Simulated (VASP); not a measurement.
Input:

```
CELL_PARAMETERS angstrom
     -2.97394     2.97394     5.64320
      2.97394    -2.97394     5.64320
      2.97394     2.97394    -5.64320
ATOMIC_POSITIONS crystal
  Cd 0.00000 0.00000 0.00000
  Cd 0.75000 0.25000 0.50000
  Ge 0.50000 0.50000 0.00000
  Ge 0.25000 0.75000 0.50000
  As 0.87500 0.84955 0.47455
  As 0.15045 0.62500 0.02545
  As 0.37500 0.40045 0.52545
  As 0.59955 0.12500 0.97455
```

The numbers are results of PBEsol GGA, VASP's PBE PAW potentials (set 64) (plane waves; VASP), not measurements. Numerical set-up: 400 eV cut-off, 6×6×6 Γ-centred mesh, tetrahedra with Blöchl corrections, potentials Cd Ge_d As.

The cores are frozen, which limits the accuracy of field gradients.

Task: Give the principal components of the electric field gradient (V/Å²) and the asymmetry η = (Vyy − Vxx)/Vzz at each nucleus, with |Vzz| ≥ |Vxx| ≥ |Vyy|.

Result: 
```tsv
atom	Vxx	Vyy	Vzz	η
Cd1	-18.7	-18.7	37.3	0.00
Cd2	-18.7	-18.7	37.3	0.00
Ge3	-1.9	-1.9	3.8	0.00
Ge4	-1.9	-1.9	3.8	0.00
As5	127.3	18.6	-145.9	0.74
As6	127.3	18.6	-145.9	0.74
As7	127.3	18.6	-145.9	0.74
As8	127.3	18.6	-145.9	0.74
```

The compound is CdGeAs2 in the chalcopyrite structure. It was relaxed first.
